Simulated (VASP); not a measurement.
Level of theory: PBE GGA, VASP's PBE PAW potentials (set 64) (plane waves; VASP 6.6.1).

VASP input:

**INCAR**
```
! general
SYSTEM  = Tl
PREC    = Accurate
ENCUT   = 300
LREAL   = .FALSE.
LASPH   = .TRUE.

! electronic loop
EDIFF   = 1E-6
NELM    = 100
ALGO    = Normal
LMAXMIX = 4

! smearing
ISMEAR  = 0
SIGMA   = 0.05

! functional
GGA     = PE

! ions
ISIF    = 2

! output
LWAVE   = .FALSE.
LCHARG  = .FALSE.
```

### KPOINTS
```
kpoints
0
gamma
 7 7 2
0 0 0
```

**POSCAR**
```
Tl
1.0
  3.4767110000   0.0000000000   0.0000000000
 -1.7383560000   3.0109200000   0.0000000000
  0.0000000000   0.0000000000  11.1630830000
Tl
4
Cartesian
  0.0000000000   0.0000000000   0.0000000000
  0.0000000000   0.0000000000   5.5815415000
 -0.0000020717   2.0072810036   2.7907707500
  1.7383570717   1.0036389964   8.3723122500
```

POTCAR, in this order: Tl_d (PBE.64 set). Program: vasp_std.

The run wrote:

OSZICAR:
```
       N       E                     dE             d eps       ncg     rms          rms(c)
DAV:   1     0.207436609174E+03    0.20744E+03   -0.20988E+04  1080   0.101E+03
DAV:   2    -0.433580068976E+01   -0.21177E+03   -0.20881E+03  1125   0.256E+02
DAV:   3    -0.881991368184E+01   -0.44841E+01   -0.44613E+01  1125   0.329E+01
DAV:   4    -0.884765734294E+01   -0.27744E-01   -0.27730E-01  1097   0.283E+00
DAV:   5    -0.884808134123E+01   -0.42400E-03   -0.42400E-03  1139   0.334E-01    0.431E+00
DAV:   6    -0.876822041346E+01    0.79861E-01   -0.15866E-01  1041   0.255E+00    0.301E+00
DAV:   7    -0.875480389916E+01    0.13417E-01   -0.10447E-01  1020   0.204E+00    0.655E-01
DAV:   8    -0.875202067844E+01    0.27832E-02   -0.15060E-02  1034   0.766E-01    0.445E-02
DAV:   9    -0.875203898268E+01   -0.18304E-04   -0.85857E-05  1188   0.639E-02    0.164E-02
DAV:  10    -0.875205054180E+01   -0.11559E-04   -0.20265E-05  1034   0.337E-02    0.629E-03
DAV:  11    -0.875205156990E+01   -0.10281E-05   -0.35457E-06   838   0.157E-02    0.237E-03
DAV:  12    -0.875205129035E+01    0.27955E-06   -0.29546E-07   573   0.342E-03
   1 F= -.87520513E+01 E0= -.87477999E+01  d E =-.850277E-02
```

OUTCAR:
```
------------------------ aborting loop because EDIFF is reached ----------------------------------------
  FORCE on cell =-STRESS in cart. coord.  units (eV):
  Direction    XX          YY          ZZ          XY          YZ          ZX
  --------------------------------------------------------------------------------------
  Total        1.3921216      1.3921216      0.8428180     -0.0000002      0.0000000     -0.0000000
  in kB       19.0869177     19.0869171     11.5555973     -0.0000032      0.0000000     -0.0000000
  external PRESSURE =      16.5764773 kB  Pullay stress =       0.0000000 kB
  volume of cell :      116.86
      direct lattice vectors                 reciprocal lattice vectors
     3.476711000  0.000000000  0.000000000     0.287628164  0.166062248  0.000000000
    -1.738356000  3.010920000  0.000000000     0.000000000  0.332124401  0.000000000
     0.000000000  0.000000000 11.163083000     0.000000000  0.000000000  0.089580988
 POSITION                                       TOTAL-FORCE (eV/Angst)
 -----------------------------------------------------------------------------------
      0.00000      0.00000      0.00000         0.000000      0.000000      0.000000
      0.00000      0.00000      5.58154        -0.000000      0.000000      0.000000
     -0.00000      2.00728      2.79077        -0.000000     -0.000000     -0.000000
      1.73836      1.00364      8.37231         0.000000      0.000000     -0.000000
 -----------------------------------------------------------------------------------
    total drift:                                0.000000     -0.000000      0.000000
  FREE ENERGIE OF THE ION-ELECTRON SYSTEM (eV)
  ---------------------------------------------------
  free  energy   TOTEN  =        -8.7520512904 eV

  energy  without entropy=       -8.7435485253  energy(sigma->0) =       -8.74779991
```
(Selected blocks of OUTCAR.)

At this cut-off the stress carries a Pulay error, which pulls relaxed volumes low.

The structure comes from a computed database's Tl entry; how it stands against other phases isn't given here. The cell was not relaxed at this level.
